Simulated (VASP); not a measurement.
All values below come from PBE GGA, VASP's PBE PAW potentials (set 64) (plane waves; VASP).

VASP input:

INCAR:
```
SYSTEM=Pd(211) slab
PREC=Normal; ENCUT=400; LREAL=F
LASPH=T
EDIFF=1E-6; NELM=100; NELMIN=4
ALGO=Normal; LMAXMIX=4
ISMEAR=1; SIGMA=0.1
GGA=PE
LWAVE=F; LCHARG=F; LORBIT=11
LVHAR=T
DIPOL=0.5 0.5 0.5
LDIPOL=T; IDIPOL=3
```

File POSCAR:
```
Pd(211) slab
1
    6.8296890984     0.0000000000     0.0000000000
    0.0000000000     2.7882083665     0.0000000000
    0.0000000000     0.0000000000    24.8634813797
Pd
12
Direct
  0.6713024040   0.2500000000   0.3269074392
  0.0011209542   0.7500000000   0.3549690849
  0.3317626422   0.2500000000   0.3828351880
  0.6641727059   0.7500000000   0.4210904098
  0.0022155241   0.2500000000   0.4516317145
  0.3334256499   0.7500000000   0.4828812861
  0.6665743501   0.2500000000   0.5171187139
  0.9977844759   0.7500000000   0.5483682855
  0.3358272941   0.2500000000   0.5789095902
  0.6682373578   0.7500000000   0.6171648120
  0.9988790458   0.2500000000   0.6450309151
  0.3286975960   0.7500000000   0.6730925608
```

KPOINTS:
```
Automatic mesh
0
Gamma
4 10 1
0 0 0
```

POTCAR, in this order: Pd (PBE.64 set). Program: vasp_std. Read from the step before: WAVECAR.

Predict the energy per atom (σ→0), band gap (on the k-mesh).

| Item | Result |
|---|---|
| energy per atom (σ→0) | -4.917 eV/atom |
| band gap (on the k-mesh) | none (metal, semimetal or under 0.01 eV) |

### OSZICAR
```
...
DAV:   3    -0.590154635668E+02    0.24882E+00   -0.61965E-01  3184   0.485E+00    0.956E-01
DAV:   4    -0.590102348494E+02    0.52287E-02   -0.28233E-02  2696   0.937E-01    0.281E-01
DAV:   5    -0.590101218941E+02    0.11296E-03   -0.23186E-03  2856   0.292E-01    0.171E-01
DAV:   6    -0.590099416517E+02    0.18024E-03   -0.73438E-04  2880   0.163E-01    0.376E-02
DAV:   7    -0.590099590729E+02   -0.17421E-04   -0.84988E-05  2792   0.636E-02    0.359E-02
DAV:   8    -0.590099512719E+02    0.78010E-05   -0.28851E-05  2784   0.475E-02    0.177E-02
DAV:   9    -0.590099515968E+02   -0.32485E-06   -0.35952E-06  1776   0.123E-02
   1 F= -.59009952E+02 E0= -.59008713E+02  d E =-.371604E-02
```

The cell is a thin slab with vacuum, built from Pd (fcc): (211) face.
